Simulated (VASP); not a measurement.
Energy against volume of TlCl (CsCl type). Computed with HSEsol screened hybrid, VASP's PBE PAW potentials (set 64) (plane waves; VASP). Numerical set-up: 520 eV cut-off, 6×6×6 Γ-centred mesh, Gaussian smearing of 0.050 eV, potentials Tl_d Cl.

```tsv
V (Å³/atom)	E (eV/atom)
26.884	-3.76402
27.770	-3.76298
28.657	-3.75735
29.543	-3.74798
```

**Question.** Fit these four points and predict the energy of the run at 30.429 Å³/atom.

**Answer.** A cubic in V^(−2/3), the third-order Birch-Murnaghan form, passes through the four points with V0 = 27.14 Å³/atom and B0 = 29 GPa, and gives -3.7356 eV/atom there. The run gave -3.7356 eV/atom, -0.1 meV/atom from the fit; all five points give B0 = 29 GPa.

The compound is TlCl in the CsCl type structure. It was relaxed first. The cell's shape comes from a PBE relaxation.
